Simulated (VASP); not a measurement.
All values below come from PBEsol GGA, VASP's PBE PAW potentials (set 64) (plane waves; VASP). Each cell was relaxed at this level.

Without a dispersion term in the relaxation, distances and binding between the weakly bound layers, chains or molecules are unreliable, and so is what depends on them.

**Question.** Which of these has an unstable (imaginary) mode at Γ?
A. ZrIr, Pm-3m (221)
B. BeCl2, Ibam (72)
C. CuNi, Cmmm (65)
D. Zn3CdSe4, P-43m (215)

**Answer.** C, CuNi, Cmmm (65). Its optical Γ-point modes are 69i, 181, 291 cm⁻¹. This is a hypothetical ordered cell, close to a distorted bcc lattice, and not the fcc solid solution that copper and nickel form. Its run started spin-polarised and ended without moments.
